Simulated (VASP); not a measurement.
# RaAlGeH (P3m1) in VASP: further runs

RaAlGeH is run at these levels: PBE; tasks: single point, relaxation of shape and atoms at fixed volume.

Program: VASP 6.6.1. These are calculated values, not measurements. Logs are shortened: lines on timing, memory, paths and dates and some standing lists are left out, and cuts for length are marked.

**1. The cell of the first run**

Symmetry: P3m1, No. 156, trigonal system. The conventional cell has a = 4.637 Å, b = 4.637 Å, c = 5.566 Å, α = 90.00°, β = 90.00°, γ = 120.00°. Within 3.8 Å of Ra (site symmetry 3m) lie 3 H at 2.77 Å and 3 Ge at 3.69 Å and 3 Al at 3.71 Å. Within 2.4 Å of Al (site symmetry 3m) lie 1 H at 1.84 Å. Within 3.7 Å of Ge (site symmetry 3m) lie 3 Al at 2.72 Å and 3 H at 3.54 Å and 3 Ra at 3.69 Å. Within 2.4 Å of H (site symmetry 3m) lie 1 Al at 1.84 Å.

**2. Single point, PBE**

Input file INCAR:

```
SYSTEM = RaAlGeH
ALGO = Normal
EDIFF = 1E-6
ENCUT = 520
GGA = PE
ISIF = 2
ISMEAR = 0
LASPH = .TRUE.
LCHARG = .FALSE.
LREAL = .FALSE.
LWAVE = .FALSE.
NBANDS = 22
NELM = 100
PREC = Accurate
SIGMA = 0.05
```

Input file KPOINTS:

```
k-points
0
G
  6 6 4
  0 0 0
```

Input file POSCAR:

```
RaAlGeH
1.0
    4.6366717025      0.0000000000      0.0000000000
   -2.3183358514      4.0154754834      0.0000000000
    0.0000000000      0.0000000000      5.5664103112
Ra Al Ge H
1 1 1 1
Direct
    0.0000000000      0.0000000000      0.0000000000
    0.6666666667      0.3333333333      0.5395000000
    0.3333333333      0.6666666667      0.4551000000
    0.6666666667      0.3333333333      0.8703000000
```

Potentials or basis: VASP PAW PBE potentials, release 64 (Ra_sv, Al, Ge_d, H).

The run is started by

```
$ cat potpaw_PBE.64/Ra_sv/POTCAR potpaw_PBE.64/Al/POTCAR potpaw_PBE.64/Ge_d/POTCAR potpaw_PBE.64/H/POTCAR > POTCAR
$ mpirun -np 1 vasp_std > vasp.out
```

OUTCAR:

```text
SYSTEM = RaAlGeH
   EDIFF = 1E-6
   ENCUT = 520
   GGA = PE
   ISIF = 2
   ISMEAR = 0
   LASPH = .TRUE.
   LREAL = .FALSE.
   NELM = 100
   PREC = Accurate

 ion  position               nearest neighbor table
   1  0.000  0.000  0.000-
   2  0.667  0.333  0.539-   4 1.84   3 2.72   3 2.72   3 2.72
   3  0.333  0.667  0.455-   2 2.72   2 2.72   2 2.72
   4  0.667  0.333  0.870-   2 1.84

  LATTYP: Found a hexagonal cell.
 ALAT       =     4.6366717025
 C/A-ratio  =     1.2005185332

  Lattice vectors:

 A1 = (   4.6366717025,   0.0000000000,   0.0000000000)
 A2 = (  -2.3183358514,   4.0154754834,   0.0000000000)
 A3 = (   0.0000000000,   0.0000000000,   5.5664103112)

Analysis of symmetry for initial positions (statically):
=====================================================================
 Subroutine PRICEL returns:
 Original cell was already a primitive cell.

 Routine SETGRP: Setting up the symmetry group for a
 hexagonal supercell.

 Subroutine GETGRP returns: Found  6 space group operations
 (whereof  6 operations were pure point group operations)
 out of a pool of 24 trial point group operations.

The static configuration has the point symmetry C_3v.

Analysis of symmetry for dynamics (positions and initial velocities):
=====================================================================
 Subroutine PRICEL returns:
 Original cell was already a primitive cell.

 Routine SETGRP: Setting up the symmetry group for a
 hexagonal supercell.

 Subroutine GETGRP returns: Found  6 space group operations
 (whereof  6 operations were pure point group operations)
 out of a pool of 24 trial point group operations.

The dynamic configuration has the point symmetry C_3v.

 Subroutine INISYM returns: Found  6 space group operations
 (whereof  6 operations are pure point group operations),
 and found     1 'primitive' translations

----------------------------------------------------------------------------------------

                                     Primitive cell

  volume of cell :     103.6379

  direct lattice vectors                    reciprocal lattice vectors
     4.636671703  0.000000000  0.000000000     0.215671944  0.124518255  0.000000000
    -2.318335851  4.015475483  0.000000000     0.000000000  0.249036510  0.000000000
     0.000000000  0.000000000  5.566410311     0.000000000  0.000000000  0.179648992

  length of vectors
     4.636671703  4.636671703  5.566410311     0.249036510  0.249036510  0.179648992

  position of ions in fractional coordinates (direct lattice)
     0.000000000  0.000000000  0.000000000
     0.666666667  0.333333333  0.539500000
     0.333333333  0.666666667  0.455100000
     0.666666667  0.333333333  0.870300000

  ion indices of the primitive-cell ions
   primitive index   ion index
                 1           1
                 2           2
                 3           3
                 4           4

----------------------------------------------------------------------------------------

 KPOINTS: k-points

Automatic generation of k-mesh.
 Grid dimensions read from file:
 generate k-points for:    6    6    4

 Generating k-lattice:

  Cartesian coordinates                     Fractional coordinates (reciprocal lattice)
     0.035945324  0.020753042  0.000000000     0.166666667  0.000000000  0.000000000
     0.000000000  0.041506085  0.000000000     0.000000000  0.166666667  0.000000000
     0.000000000  0.000000000  0.044912248     0.000000000  0.000000000  0.250000000

  Length of vectors
     0.041506085  0.041506085  0.044912248

  Shift w.r.t. Gamma in fractional coordinates (k-lattice)
     0.000000000  0.000000000  0.000000000

 Subroutine IBZKPT returns following result:
 ===========================================

 Found     24 irreducible k-points:

 Following reciprocal coordinates:
            Coordinates               Weight
  0.000000  0.000000  0.000000      1.000000
  0.166667 -0.000000  0.000000      6.000000
  0.333333  0.000000  0.000000      6.000000
  0.500000 -0.000000  0.000000      3.000000
  0.166667  0.166667  0.000000      6.000000
  0.333333  0.166667  0.000000     12.000000
[... 16 lines left out ...]
  0.333333  0.166667  0.500000     12.000000
  0.333333  0.333333  0.500000      2.000000
   k-points           NKPTS =     24   k-points in BZ     NKDIM =     24   number of bands    NBANDS=     22
   number of dos      NEDOS =    301   number of ions     NIONS =      4
   total plane-waves  NPLWV =  54432
   dimension x,y,z NGX =    36 NGY =   36 NGZ =   42
   dimension x,y,z NGXF=    72 NGYF=   72 NGZF=   84
   ions per type =               1   1   1   1
   NGX,Y,Z   is equivalent  to a cutoff of  12.91, 12.91, 12.54 a.u.
   NGXF,Y,Z  is equivalent  to a cutoff of  25.82, 25.82, 25.09 a.u.
 SYSTEM =  RaAlGeH
   PREC   = accura    normal or accurate (medium, high low for compatibility)
   ISTART =      0    job   : 0-new  1-cont  2-samecut
   ICHARG =      2    charge: 1-file 2-atom 10-const
   ISPIN  =      1    spin polarized calculation?
   LNONCOLLINEAR =      F non collinear calculations
   LSORBIT =      F    spin-orbit coupling
   LASPH  =      T    aspherical Exc in radial PAW
   ENCUT  =  520.0 eV  38.22 Ry    6.18 a.u.   8.62  8.62 10.35*2*pi/ulx,y,z
   NELM   =    100;   NELMIN=  2; NELMDL= -5     # of ELM steps
   EDIFF  = 0.1E-05   stopping-criterion for ELM
   LREAL  =      F    real-space projection
   EDIFFG = 0.1E-04   stopping-criterion for IOM
   NSW    =      0    number of steps for IOM
   IBRION =     -1    ionic relax: 0-MD 1-quasi-New 2-CG
   NFREE  =      0    steps in history (QN), initial steepest desc. (CG)
   ISIF   =      2    stress and relaxation
   ISYM   =      2    0-nonsym 1-usesym 2-fastsym
   POTIM  = 0.5000    time-step for ionic-motion
   TEBEG  =    0.0;   TEEND  =   0.0 temperature during run
   PSTRESS=    0.0 pullay stress
   NELECT =      28.0000    total number of electrons
   NUPDOWN=      -1.0000    fix difference up-down
   EMIN   =  10.00;   EMAX   =-10.00  energy-range for DOS
   EFERMI =   0.00;   METHOD = LEGACY
   ISMEAR =     0;   SIGMA  =   0.05  broadening in eV -4-tet -1-fermi 0-gaus
   EFERMI_NEDOS =   21; number of points for ismear=-14 and -15
   IALGO  =     38    algorithm
   IMIX   =      4    mixing-type and parameters
     AMIX     =   0.40;   BMIX     =  1.00
     AMIX_MAG =   1.60;   BMIX_MAG =  1.00
  volume/ion in A,a.u.               =      25.91       174.85
  Fermi-wavevector in a.u.,A,eV,Ry     =   1.058331  1.999955 15.239389  1.120064
  Thomas-Fermi vector in A             =   2.193636
   LORBIT       =      0    0 simple, 1 ext, 2 COOP (PROOUT), +10 PAW based schemes
   GGA     = PE    functional components
   LHFCALC =     F    Hartree Fock is set to
   AEXX    =    0.0000 exact exchange contribution
   IVDW    =     0    specifies the selected vdW correction
   LEPSILON=     F    determine dielectric tensor
   LRPA    =     F    only Hartree local field effects (RPA)
 non-spin polarized calculation
 Gauss-broadening in eV      SIGMA  =   0.05
  energy-cutoff  :      520.00
  volume of cell :      103.64
 maximum number of plane-waves:      2811
 NGX is ok and might be reduce to    36
   NGX = 17   NGY = 17   NGZ = 21

 number of electron      27.9999990 magnetization

 Free energy of the ion-electron system (eV)
  ---------------------------------------------------
  ext. energy  EPLUGINS =         0.00000000
  ---------------------------------------------------
  free energy    TOTEN  =       -14.52095565 eV

  energy without entropy =      -14.52095565  energy(sigma->0) =      -14.52095565

 E-fermi :   3.5457     XC(G=0):  -8.8914

 val. band max:        3.3135297265   @ k =   0.0000   0.0000   0.5000
 cond. band min:       3.7957544485   @ k =   0.0000   0.0000   0.5000
 fundamental gap:      0.4822247220
 Fermi energy:         3.5457207311

 k-point     1 :       0.0000    0.0000    0.0000
  band No.  band energies     occupation
      1     -26.1247      2.00000
      2     -20.0052      2.00000
      3     -20.0052      2.00000
      4     -19.9639      2.00000
      5     -19.9639      2.00000
      6     -19.9547      2.00000
[... 14 lines left out ...]
     21       7.7004      0.00000
     22       8.1066      0.00000

 k-point     2 :       0.1667   -0.0000    0.0000
  band No.  band energies     occupation
      1     -26.1204      2.00000
      2     -20.0052      2.00000
      3     -20.0049      2.00000
      4     -19.9641      2.00000
      5     -19.9640      2.00000
      6     -19.9545      2.00000
[... 14 lines left out ...]
     21       8.4241      0.00000
     22       8.4434      0.00000

 k-point     3 :       0.3333    0.0000    0.0000
  band No.  band energies     occupation
      1     -26.1117      2.00000
      2     -20.0053      2.00000
      3     -20.0042      2.00000
      4     -19.9643      2.00000
      5     -19.9640      2.00000
      6     -19.9541      2.00000
[... 14 lines left out ...]
     21       9.7624      0.00000
     22      10.1406      0.00000

 k-point     4 :       0.5000   -0.0000    0.0000
  band No.  band energies     occupation
      1     -26.1073      2.00000
      2     -20.0053      2.00000
      3     -20.0039      2.00000
      4     -19.9644      2.00000
      5     -19.9641      2.00000
      6     -19.9539      2.00000
[... 14 lines left out ...]
     21      10.4139      0.00000
     22      10.4694      0.00000

 k-point     5 :       0.1667    0.1667    0.0000
  band No.  band energies     occupation
      1     -26.1139      2.00000
      2     -20.0052      2.00000
      3     -20.0044      2.00000
      4     -19.9642      2.00000
      5     -19.9640      2.00000
      6     -19.9542      2.00000
[... 417 lines left out ...]
 k-point    22 :       0.1667    0.1667    0.5000
  band No.  band energies     occupation
      1     -26.1132      2.00000
      2     -20.0052      2.00000
      3     -20.0044      2.00000
      4     -19.9642      2.00000
      5     -19.9640      2.00000
      6     -19.9542      2.00000
[... 14 lines left out ...]
     21       8.9830      0.00000
     22       9.4598      0.00000

 k-point    23 :       0.3333    0.1667    0.5000
  band No.  band energies     occupation
      1     -26.1067      2.00000
      2     -20.0051      2.00000
      3     -20.0041      2.00000
      4     -19.9643      2.00000
      5     -19.9641      2.00000
      6     -19.9538      2.00000
[... 14 lines left out ...]
     21       9.3153      0.00000
     22       9.8254      0.00000

 k-point    24 :       0.3333    0.3333    0.5000
  band No.  band energies     occupation
      1     -26.1045      2.00000
      2     -20.0047      2.00000
      3     -20.0043      2.00000
      4     -19.9644      2.00000
      5     -19.9641      2.00000
      6     -19.9537      2.00000
[... 14 lines left out ...]
     21       8.5010      0.00000
     22       9.1645      0.00000

------------------------ aborting loop because EDIFF is reached ----------------------------------------

  FORCE on cell =-STRESS in cart. coord.  units (eV):
  Direction    XX          YY          ZZ          XY          YZ          ZX
  --------------------------------------------------------------------------------------
  -------------------------------------------------------------------------------------
  Total       -3.1885963     -3.1885963     -2.2779105      0.0000000      0.0000000      0.0000000
  in kB      -49.2937178    -49.2937178    -35.2150821      0.0000000      0.0000000      0.0000000
  external PRESSURE =     -44.6008392 kB  Pullay stress =       0.0000000 kB

 VOLUME and BASIS-vectors are now :
 -----------------------------------------------------------------------------
  energy-cutoff  :      520.00
  volume of cell :      103.64
      direct lattice vectors                 reciprocal lattice vectors
     4.636671703  0.000000000  0.000000000     0.215671944  0.124518255  0.000000000
    -2.318335851  4.015475483  0.000000000     0.000000000  0.249036510  0.000000000
     0.000000000  0.000000000  5.566410311     0.000000000  0.000000000  0.179648992

 POSITION                                       TOTAL-FORCE (eV/Angst)
 -----------------------------------------------------------------------------------
      0.00000      0.00000      0.00000         0.000000     -0.000000      0.044566
      2.31834      1.33849      3.00308         0.000000     -0.000000      0.402176
     -0.00000      2.67698      2.53327        -0.000000      0.000000     -0.010038
      2.31834      1.33849      4.84445         0.000000     -0.000000     -0.436704
 -----------------------------------------------------------------------------------
    total drift:                               -0.000000     -0.000001     -0.000574

  FREE ENERGIE OF THE ION-ELECTRON SYSTEM (eV)
  ---------------------------------------------------
  free  energy   TOTEN  =       -14.5209556522 eV

  energy  without entropy=      -14.5209556522  energy(sigma->0) =      -14.52095565
```

Run time: 96 s. Hardware: 1 thread of Intel Xeon Platinum 8259CL at 2.50GHz (Skylake/Cascade Lake), shared host; peak memory 0.27 GiB.

Results:

- Free energy: -14.5210 eV
- Pressure: -4.5 GPa
- Largest force: 0.437 eV/Å
- Band gap on the k mesh: 0.48 eV

Forces on the atoms (eV/Å):
```
Ra   0.000  0.000  0.045
Al   0.000  0.000  0.402
Ge   0.000  0.000 -0.010
H    0.000  0.000 -0.437
```

Levels at points of the mesh, in eV from the valence-band top:
| k point | band 10 | band 11 | band 12 | band 13 | band 14 | band 15 | band 16 | band 17 | band 18 | band 19 |
| --- | --- | --- | --- | --- | --- | --- | --- | --- | --- | --- |
| (0.00, 0.00, 0.00) | -8.52 | -4.11 | -0.56 | -0.23 | -0.23 | 0.55 | 3.15 | 3.15 | 3.70 | 4.33 |
| (0.50, 0.00, 0.00) | -7.15 | -5.33 | -2.64 | -0.88 | -0.18 | 0.77 | 1.94 | 3.37 | 3.40 | 6.04 |
| (0.00, 0.00, 0.50) | -7.80 | -4.91 | -0.17 | 0.00 | 0.00 | 0.48 | 2.15 | 2.15 | 3.04 | 3.04 |
| (0.50, 0.00, 0.50) | -7.36 | -4.96 | -2.87 | -1.24 | -0.50 | 1.56 | 3.33 | 4.10 | 5.11 | 5.24 |

Caveat: the cell stands under tension; spin-orbit coupling is left out, which moves the levels of the heavy elements. A k mesh can miss the band edges.

**3. Single point, PBE**

This run uses another cell than the first one, of 23.10 Å³/atom.

INCAR, as its differences from that of step 2:

```diff
@@ -2,3 +2,3 @@
 ALGO = Normal
-EDIFF = 1E-6
+EDIFF = 1E-7
 ENCUT = 520
```

Input file KPOINTS:

```
k-points
0
G
  10 10 6
  0 0 0
```

Input file POSCAR:

```
RaAlGeH
1.0
    4.4223923849      0.0000000001      0.0000000000
   -2.2111961925      3.8299041508      0.0000000000
    0.0000000000      0.0000000000      5.4545253851
Ra Al Ge H
1 1 1 1
Direct
    0.0000000000      0.0000000000      0.0052596048
    0.6666666667      0.3333333333      0.5425675981
    0.3333333333      0.6666666667      0.4570811739
    0.6666666667      0.3333333333      0.8599916229
```

Potentials or basis: VASP PAW PBE potentials, release 64 (Ra_sv, Al, Ge_d, H).

The run is started by

```
$ cat potpaw_PBE.64/Ra_sv/POTCAR potpaw_PBE.64/Al/POTCAR potpaw_PBE.64/Ge_d/POTCAR potpaw_PBE.64/H/POTCAR > POTCAR
$ mpirun -np 1 vasp_std > vasp.out
```

Run time: 5 min. Hardware: 1 thread of Intel Xeon Platinum 8259CL at 2.50GHz (Skylake/Cascade Lake), shared host; peak memory 0.36 GiB.

The run converged. Its results:

* Free energy: -14.7301 eV
* Pressure: 0.0 GPa
* Largest force: 0.005 eV/Å
* Band gap on the k mesh: 0.80 eV (least direct gap 1.04 eV)

Forces on the atoms (eV/Å):
```
Ra   0.000  0.000  0.003
Al   0.000  0.000  0.003
Ge   0.000  0.000 -0.001
H    0.000  0.000 -0.005
```

Levels at points of the mesh, in eV from the valence-band top:
| k point | band 10 | band 11 | band 12 | band 13 | band 14 | band 15 | band 16 | band 17 | band 18 | band 19 |
| --- | --- | --- | --- | --- | --- | --- | --- | --- | --- | --- |
| (0.00, 0.00, 0.00) | -9.01 | -4.30 | -0.69 | -0.25 | -0.25 | 1.06 | 3.34 | 3.34 | 3.99 | 4.55 |
| (0.50, 0.00, 0.00) | -7.33 | -5.63 | -3.02 | -0.96 | -0.34 | 0.80 | 2.12 | 3.45 | 3.71 | 6.67 |
| (0.00, 0.00, 0.50) | -7.96 | -5.28 | -0.20 | 0.00 | 0.00 | 1.11 | 2.26 | 2.26 | 2.97 | 3.09 |
| (0.50, 0.00, 0.50) | -7.66 | -5.19 | -3.03 | -1.39 | -0.57 | 1.74 | 3.45 | 4.06 | 5.41 | 5.50 |

Caveat: spin-orbit coupling is left out, which moves the levels of the heavy elements.

**4. Relaxation of shape and atoms at fixed volume, PBE**

This run uses another cell than the first one, of 23.10 Å³/atom.

Input file INCAR:

```
SYSTEM = RaAlGeH
PREC = Accurate ; ENCUT = 600
EDIFF = 1E-6 ; ISMEAR = 0
SIGMA = 0.05 ; LREAL = .FALSE.
LASPH = .TRUE. ; NELM = 100
ALGO = Normal ; ISIF = 4
LWAVE = .FALSE. ; LCHARG = .FALSE.
GGA = PE ; IBRION = 2
NSW = 60 ; EDIFFG = -0.01
```

Input file KPOINTS:

```
Automatic mesh
0
G
  10 10 6
  0 0 0
```

Input file POSCAR:

```
RaAlGeH
1.0
    4.4255348867      0.0000000001      0.0000000000
   -2.2127674434      3.8326256372      0.0000000000
    0.0000000000      0.0000000000      5.4467817922
Ra Al Ge H
1 1 1 1
Direct
    0.0000000000      0.0000000000      0.0054952769
    0.6666666667      0.3333333333      0.5422821141
    0.3333333333      0.6666666667      0.4573838838
    0.6666666667      0.3333333333      0.8597387249
```

The run is started by

```
$ cat potpaw_PBE.64/Ra_sv/POTCAR potpaw_PBE.64/Al/POTCAR potpaw_PBE.64/Ge_d/POTCAR potpaw_PBE.64/H/POTCAR > POTCAR
$ mpirun -np 1 vasp_std > vasp.out
```

Run time: 4.2 min. Hardware: 1 thread of Intel Xeon Platinum 8259CL at 2.50GHz (Skylake/Cascade Lake), shared host; peak memory 0.41 GiB.

It converged, with:

```yaml
Free_energy: -14.7301 eV
Energy_gained_by_relaxing: 0.0 meV/atom
Ionic_steps: 2
Pressure_after_relaxing: 0.0 GPa
Largest_force_after_relaxing: 0.008 eV/Å
Band_gap_on_the_k_mesh: 0.80 eV (least direct gap 1.04 eV)
```

Forces in eV/Å, atoms in the order of the input:
```
Ra   0.000  0.000 -0.003
Al   0.000  0.000  0.008
Ge   0.000  0.000 -0.004
H    0.000  0.000 -0.001
```

Stress tensor (GPa, compression positive):
```
-0.05  0.00  0.00
 0.00 -0.05  0.00
 0.00  0.00  0.03
```

Final structure:
```yaml
crystal:
  lattice:
    - [4.42391, 0.00000, 0.00000]
    - [-2.21196, 3.83122, 0.00000]
    - [0.00000, 0.00000, 5.45078]
  atoms:
    - { symbol: Ra, position: [0.00000, 0.00000, 0.00546] }
    - { symbol: Al, position: [0.66667, 0.33333, 0.54231] }
    - { symbol: Ge, position: [0.33333, 0.66667, 0.45733] }
    - { symbol: H, position: [0.66667, 0.33333, 0.85980] }
```

Levels at points of the mesh, in eV from the valence-band top:
```
           k point  band 12  band 13  band 14  band 15  band 16  band 17
(0.00, 0.00, 0.00)    -0.68    -0.25    -0.25     1.05     3.34     3.34
(0.50, 0.00, 0.00)    -3.01    -0.96    -0.33     0.80     2.13     3.46
(0.00, 0.00, 0.50)    -0.19     0.00     0.00     1.11     2.27     2.27
(0.50, 0.00, 0.50)    -3.02    -1.39    -0.56     1.74     3.46     4.07
```

Caveat: spin-orbit coupling is left out, which moves the levels of the heavy elements. A k mesh can miss the band edges.

**5. Summary**

```tsv
task	cell	k mesh	cutoff (eV)	gap on the mesh (eV)	pressure (GPa)	largest force (eV/Å)
single point	a = 4.637, b = 4.637, c = 5.566 Å, angles 90.0, 90.0, 120.0°, 4 atoms, atomic positions A	6 × 6 × 4	520	0.48	-4.5	0.44
single point	a = 4.422, b = 4.422, c = 5.455 Å, angles 90.0, 90.0, 120.0°, 4 atoms, atomic positions B	10 × 10 × 6	520	0.80	0.0	0.01
relaxation of shape and atoms at fixed volume	relaxed from a = 4.426, b = 4.426, c = 5.447 Å, angles 90.0, 90.0, 120.0°, 4 atoms, atomic positions C	10 × 10 × 6	600	0.80	0.0	0.01
```

Alike in all rows: level PBE; potentials or basis VASP PAW PBE potentials, release 64 (Ra_sv, Al, Ge_d, H); no spin polarisation; smearing gaussian 0.05 eV.

Caveats: spin-orbit coupling is left out, which moves the levels of the heavy elements; the cell stands under tension (at least some runs).

Total energies depend on the potentials used, so only differences within one code and one set of settings carry meaning.
